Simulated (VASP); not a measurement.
# CoS (Pm-3m) in VASP: further runs

Runs on CoS. Level: LDA+U. Tasks: single point.

Program: VASP 6.6.1. These are calculated values, not measurements. Logs are shortened: lines on timing, memory, paths and dates and some standing lists are left out, and cuts for length are marked.

**1. The structure**

Symmetry: Pm-3m, No. 221, cubic system. Conventional cell: a = 3.110 Å, b = 3.110 Å, c = 3.110 Å, α = 90.00°, β = 90.00°, γ = 90.00°. Co (site symmetry m-3m) has 8 S at 2.69 Å as nearest neighbours. S (site symmetry m-3m) is surrounded by 8 Co at 2.69 Å.

Measurements of this composition are mostly on another form, of space group No. 194.

**2. Single point, LDA+U, collinear spin, random start**

The input, INCAR:

```
SYSTEM = CoS
ALGO = Normal
EDIFF = 1E-6
ENCUT = 520
GGA = CA
ISIF = 2
ISMEAR = 0
ISPIN = 2
LASPH = .TRUE.
LCHARG = .TRUE.
LDAU = .TRUE.
LDAUJ = 0 0
LDAUL = 2 -1
LDAUPRINT = 1
LDAUTYPE = 2
LDAUU = 5 0
LELF = .TRUE.
LMAXMIX = 4
LORBIT = 11
LREAL = .FALSE.
LVHAR = .TRUE.
LWAVE = .FALSE.
MAGMOM = 0.19 0
NELM = 150
PREC = Accurate
SIGMA = 0.05
```

The input, KPOINTS:

```
k-points
0
G
  6 6 6
  0 0 0
```

The input, POSCAR:

```
CoS
1.0
    3.1097975700      0.0000000000      0.0000000000
    0.0000000000      3.1097975700      0.0000000000
    0.0000000000      0.0000000000      3.1097975700
Co S
1 1
Direct
    0.0000000000      0.0000000000      0.0000000000
    0.5000000000      0.5000000000      0.5000000000
```

Potentials or basis: VASP PAW LDA potentials, release 64 (Co, S).

Started as:

```bash
$ cat potpaw_LDA.64/Co/POTCAR potpaw_LDA.64/S/POTCAR > POTCAR
$ mpirun -np 1 vasp_std > vasp.out
```

OUTCAR:

```text
SYSTEM = CoS
   EDIFF = 1E-6
   ENCUT = 520
   GGA = CA
   ISIF = 2
   ISMEAR = 0
   ISPIN = 2
   LASPH = .TRUE.
   LORBIT = 11
   LREAL = .FALSE.
   NELM = 150
   PREC = Accurate

 ion  position               nearest neighbor table
   1  0.000  0.000  0.000-   2 2.69   2 2.69   2 2.69   2 2.69   2 2.69   2 2.69   2 2.69   2 2.69

   2  0.500  0.500  0.500-   1 2.69   1 2.69   1 2.69   1 2.69   1 2.69   1 2.69   1 2.69   1 2.69

  LATTYP: Found a simple cubic cell.
 ALAT       =     3.1097975700

  Lattice vectors:

 A1 = (   3.1097975700,   0.0000000000,   0.0000000000)
 A2 = (   0.0000000000,   3.1097975700,   0.0000000000)
 A3 = (   0.0000000000,   0.0000000000,   3.1097975700)

Analysis of symmetry for initial positions (statically):
=====================================================================
 Subroutine PRICEL returns:
 Original cell was already a primitive cell.

 Routine SETGRP: Setting up the symmetry group for a
 simple cubic supercell.

 Subroutine GETGRP returns: Found 48 space group operations
 (whereof 48 operations were pure point group operations)
 out of a pool of 48 trial point group operations.

The static configuration has the point symmetry O_h .

Analysis of symmetry for dynamics (positions and initial velocities):
=====================================================================
 Subroutine PRICEL returns:
 Original cell was already a primitive cell.

 Routine SETGRP: Setting up the symmetry group for a
 simple cubic supercell.

 Subroutine GETGRP returns: Found 48 space group operations
 (whereof 48 operations were pure point group operations)
 out of a pool of 48 trial point group operations.

The dynamic configuration has the point symmetry O_h .

Analysis of structural, dynamic, and magnetic symmetry:
=====================================================================
 Subroutine PRICEL returns:
 Original cell was already a primitive cell.

 Routine SETGRP: Setting up the symmetry group for a
 simple cubic supercell.

 Subroutine GETGRP returns: Found 48 space group operations
 (whereof 48 operations were pure point group operations)
 out of a pool of 48 trial point group operations.

The overall configuration has the point symmetry O_h .

 Subroutine INISYM returns: Found 48 space group operations
 (whereof 48 operations are pure point group operations),
 and found     1 'primitive' translations

----------------------------------------------------------------------------------------

                                     Primitive cell

  volume of cell :      30.0744

  direct lattice vectors                    reciprocal lattice vectors
     3.109797570  0.000000000  0.000000000     0.321564339  0.000000000  0.000000000
     0.000000000  3.109797570  0.000000000     0.000000000  0.321564339  0.000000000
     0.000000000  0.000000000  3.109797570     0.000000000  0.000000000  0.321564339

  length of vectors
     3.109797570  3.109797570  3.109797570     0.321564339  0.321564339  0.321564339

  position of ions in fractional coordinates (direct lattice)
     0.000000000  0.000000000  0.000000000
     0.500000000  0.500000000  0.500000000

  ion indices of the primitive-cell ions
   primitive index   ion index
                 1           1
                 2           2

----------------------------------------------------------------------------------------

 KPOINTS: k-points

Automatic generation of k-mesh.
 Grid dimensions read from file:
 generate k-points for:    6    6    6

 Generating k-lattice:

  Cartesian coordinates                     Fractional coordinates (reciprocal lattice)
     0.053594056  0.000000000  0.000000000     0.166666667  0.000000000  0.000000000
     0.000000000  0.053594056  0.000000000     0.000000000  0.166666667  0.000000000
[... 87 lines left out ...]
   LRPA    =     F    only Hartree local field effects (RPA)
 spin polarized calculation
 Gauss-broadening in eV      SIGMA  =   0.05
  energy-cutoff  :      520.00
  volume of cell :       30.07
 maximum number of plane-waves:       840
 NGX is ok and might be reduce to    24
   NGX = 11   NGY = 11   NGZ = 11

atom =   1  type =  1  l = 2

 onsite density matrix

spin component  1

  0.9642  0.0000 -0.0000 -0.0000  0.0000
  0.0000  0.9642  0.0000 -0.0000  0.0000
 -0.0000  0.0000  0.9512 -0.0000 -0.0000
 -0.0000 -0.0000 -0.0000  0.9642  0.0000
  0.0000  0.0000 -0.0000  0.0000  0.9512

spin component  2

  0.5098  0.0000  0.0000  0.0000  0.0000
  0.0000  0.5098 -0.0000 -0.0000  0.0000
  0.0000 -0.0000  0.5053  0.0000  0.0000
  0.0000 -0.0000  0.0000  0.5098 -0.0000
  0.0000  0.0000  0.0000 -0.0000  0.5053

 occupancies and eigenvectors

  o =  0.5053  v =  0.0000  0.0000  0.0000  0.0000  0.0000  0.0000 -0.0000 -0.0178  0.0000  0.9998      0.0000  0.0000  0.0000  0.0000  0.0000  0.0000  0.0000  0.0000  0.0000  0.0000
  o =  0.5053  v =  0.0000  0.0000  0.0000  0.0000  0.0000  0.0000  0.0000 -0.9998  0.0000 -0.0178      0.0000  0.0000  0.0000  0.0000  0.0000  0.0000  0.0000  0.0000  0.0000  0.0000
  o =  0.5098  v =  0.0000  0.0000  0.0000  0.0000  0.0000  0.0000  0.9988  0.0000 -0.0484  0.0000      0.0000  0.0000  0.0000  0.0000  0.0000  0.0000  0.0000  0.0000  0.0000  0.0000
  o =  0.5098  v =  0.0000  0.0000  0.0000  0.0000  0.0000  0.0000  0.0484  0.0000  0.9988 -0.0000      0.0000  0.0000  0.0000  0.0000  0.0000  0.0000  0.0000  0.0000  0.0000  0.0000
  o =  0.5098  v =  0.0000  0.0000  0.0000  0.0000  0.0000  1.0000  0.0000  0.0000  0.0000  0.0000      0.0000  0.0000  0.0000  0.0000  0.0000  0.0000  0.0000  0.0000  0.0000  0.0000
  o =  0.9512  v =  0.0000  0.0000  0.9995 -0.0000  0.0312  0.0000  0.0000  0.0000  0.0000  0.0000      0.0000  0.0000  0.0000  0.0000  0.0000  0.0000  0.0000  0.0000  0.0000  0.0000
  o =  0.9512  v =  0.0000 -0.0000 -0.0312 -0.0000  0.9995  0.0000  0.0000  0.0000  0.0000  0.0000      0.0000  0.0000  0.0000  0.0000  0.0000  0.0000  0.0000  0.0000  0.0000  0.0000
  o =  0.9642  v =  0.0000 -0.9577  0.0000  0.2877 -0.0000  0.0000  0.0000  0.0000  0.0000  0.0000      0.0000  0.0000  0.0000  0.0000  0.0000  0.0000  0.0000  0.0000  0.0000  0.0000
  o =  0.9642  v =  0.0000 -0.2877 -0.0000 -0.9577 -0.0000  0.0000  0.0000  0.0000  0.0000  0.0000      0.0000  0.0000  0.0000  0.0000  0.0000  0.0000  0.0000  0.0000  0.0000  0.0000
  o =  0.9642  v =  1.0000  0.0000  0.0000  0.0000  0.0000  0.0000  0.0000  0.0000  0.0000  0.0000      0.0000  0.0000  0.0000  0.0000  0.0000  0.0000  0.0000  0.0000  0.0000  0.0000

 number of electron      15.0000005 magnetization       2.3616047

 Free energy of the ion-electron system (eV)
  ---------------------------------------------------
  ext. energy  EPLUGINS =         0.00000000
  ---------------------------------------------------
  free energy    TOTEN  =        -7.89534321 eV

  energy without entropy =       -7.89285566  energy(sigma->0) =       -7.89409944

 E-fermi :   7.4239     XC(G=0): -11.7005

 val. band max:        7.4192360456   @ k =   0.1667   0.0000   0.0000
 cond. band min:       7.4547943806   @ k =   0.3333   0.0000   0.0000
 fundamental gap:      0.0355583349
 Fermi energy:         7.4239051487

 spin component 1

 k-point     1 :       0.0000    0.0000    0.0000
  band No.  band energies     occupation
      1      -7.4751      1.00000
      2       2.3332      1.00000
      3       2.3332      1.00000
      4       3.1781      1.00000
      5       3.1781      1.00000
      6       3.1781      1.00000
      7       6.0911      1.00000
      8       6.0911      1.00000
      9       6.0911      1.00000
     10       9.1884      0.00000
     11      14.0438      0.00000
[... 253 lines left out ...]
 k-point    20 :       0.5000    0.5000    0.5000
  band No.  band energies     occupation
      1      -3.7353      1.00000
      2       0.9030      1.00000
      3       0.9030      1.00000
      4       0.9030      1.00000
      5       3.5800      1.00000
      6       3.5800      1.00000
      7       6.0404      1.00000
      8       6.0404      1.00000
      9       6.0404      1.00000
     10       9.6670      0.00000
     11       9.6670      0.00000
 Fermi energy:         7.4239051487

 spin component 2

 k-point     1 :       0.0000    0.0000    0.0000
  band No.  band energies     occupation
      1      -7.3072      1.00000
      2       5.9182      1.00000
      3       5.9182      1.00000
      4       6.2653      1.00000
      5       6.2653      1.00000
      6       6.2653      1.00000
      7       7.3957      0.78770
      8       7.3957      0.78770
      9       7.3957      0.78770
     10       9.5460      0.00000
     11      15.0146      0.00000
[... 253 lines left out ...]
 k-point    20 :       0.5000    0.5000    0.5000
  band No.  band energies     occupation
      1      -3.5349      1.00000
      2       2.4336      1.00000
      3       2.4336      1.00000
      4       2.4336      1.00000
      5       7.8724      0.00000
      6       7.8724      0.00000
      7       9.0319      0.00000
      8       9.0319      0.00000
      9       9.0319      0.00000
     10       9.8378      0.00000
     11       9.8378      0.00000

------------------------ aborting loop because EDIFF is reached ----------------------------------------

  FORCE on cell =-STRESS in cart. coord.  units (eV):
  Direction    XX          YY          ZZ          XY          YZ          ZX
  --------------------------------------------------------------------------------------
  -------------------------------------------------------------------------------------
  Total       -4.0860261     -4.0860261     -4.0860261      0.0000000      0.0000000      0.0000000
  in kB     -217.6784126   -217.6784126   -217.6784126      0.0000000      0.0000000      0.0000000
  external PRESSURE =    -217.6784126 kB  Pullay stress =       0.0000000 kB

 VOLUME and BASIS-vectors are now :
 -----------------------------------------------------------------------------
  energy-cutoff  :      520.00
  volume of cell :       30.07
      direct lattice vectors                 reciprocal lattice vectors
     3.109797570  0.000000000  0.000000000     0.321564339  0.000000000  0.000000000
     0.000000000  3.109797570  0.000000000     0.000000000  0.321564339  0.000000000
     0.000000000  0.000000000  3.109797570     0.000000000  0.000000000  0.321564339

 POSITION                                       TOTAL-FORCE (eV/Angst)
 -----------------------------------------------------------------------------------
      0.00000      0.00000      0.00000         0.000000      0.000000      0.000000
      1.55490      1.55490      1.55490         0.000000      0.000000      0.000000
 -----------------------------------------------------------------------------------
    total drift:                                0.000000      0.000000     -0.000000

  FREE ENERGIE OF THE ION-ELECTRON SYSTEM (eV)
  ---------------------------------------------------
  free  energy   TOTEN  =        -7.8953432140 eV

  energy  without entropy=       -7.8928556563  energy(sigma->0) =       -7.89409944

 total charge

# of ion       s       p       d       tot
------------------------------------------
    1        0.262   0.255   7.311   7.828
    2        1.376   2.198   0.000   3.574
--------------------------------------------------
tot          1.638   2.453   7.311  11.402

 magnetization (x)

# of ion       s       p       d       tot
------------------------------------------
    1       -0.006   0.004   2.254   2.252
    2        0.021   0.148   0.000   0.169
--------------------------------------------------
tot          0.015   0.152   2.254   2.421
```

Wall time 12 s (1 thread of Intel Xeon 6975P-C (Granite Rapids), shared host); peak memory 0.13 GiB.

Results:

| Property | Result |
| --- | --- |
| Free energy | -7.8953 eV |
| Pressure | -21.8 GPa |
| Band gap on the k mesh | none (metal or under the smearing width) |
| Net moment | 2.36 μB per cell |
| Site moments | Co +2.25; S +0.17 μB |
| Valence electrons inside the program's atomic spheres | Co 7.83; S 3.57 |

Eigenvalues of the final occupation matrices:
| site | spin | trace | eigenvalues |
| --- | --- | --- | --- |
| site 1 d | 1 | 4.79 | 0.95 0.95 0.96 0.96 0.96 |
| site 1 d | 2 | 2.54 | 0.51 0.51 0.51 0.51 0.51 |

Caveat: a cell with one magnetic atom can't hold antiferromagnetic order, which such compounds often take.

**3. Single point, LDA+U, collinear spin, ferromagnetic start**

The input, INCAR:

```
PREC     = Accurate       # precision mode
ENCUT    = 520            # plane-wave cutoff, eV
EDIFF    = 1E-6           # SCF threshold, eV
ISMEAR   = 0              # smearing method
SIGMA    = 0.05           # smearing width, eV
LREAL    = F              # projectors in reciprocal space
LASPH    = T              # aspherical terms in the spheres
NELM     = 120            # most SCF steps
ALGO     = Normal         # electronic algorithm
ISIF     = 2              # what is computed and relaxed
LWAVE    = F              # write WAVECAR
LCHARG   = F              # write CHGCAR
ISPIN    = 2              # spin polarisation
MAGMOM   = 2 0            # initial moments
LORBIT   = 11             # projections on sites
NUPDOWN  = 0              # fixed moment
LMAXMIX  = 4              # l up to which the mixer works
LDAU     = T              # DFT+U
LDAUTYPE = 2            
LDAUL    = 2 -1           # shell
LDAUU    = 5 0            # U, eV
LDAUJ    = 0 0          
LDAUPRINT= 1            
GGA      = CA             # functional
```

The input, KPOINTS:

```
Automatic mesh
0
Gamma
  6 6 6
```

POSCAR is that of step 2.

Potentials or basis: VASP PAW LDA potentials, release 64 (Co, S).

Started as:

```bash
$ cat potpaw_LDA.64/Co/POTCAR potpaw_LDA.64/S/POTCAR > POTCAR
$ mpirun -np 1 vasp_std > vasp.out
```

It took 7.2 s on 1 thread of Intel Xeon 6975P-C (Granite Rapids), shared host; peak memory 0.13 GiB.

It converged, with:

* Free energy: -7.1477 eV
* Pressure: -29.6 GPa
* Net moment: 0.00 μB per cell
* Site moments: Co +0.05; S -0.00 μB
* Valence electrons inside the program's atomic spheres: Co 7.96; S 3.51

Eigenvalues of the final occupation matrices:
| site | spin | trace | eigenvalues |
| --- | --- | --- | --- |
| site 1 d | 1 | 3.79 | 0.64 0.64 0.64 0.93 0.93 |
| site 1 d | 2 | 3.71 | 0.60 0.60 0.84 0.84 0.84 |

Caveat: the moment is held away from its start; the starting moments collapsed, and a magnetic state may lie lower; the pressure on the cell as given is tens of GPa; the total moment is fixed, so each spin has its own Fermi level. The state reached can hang on the start; a lower one may exist.

(Continued in part 2 of 2.)
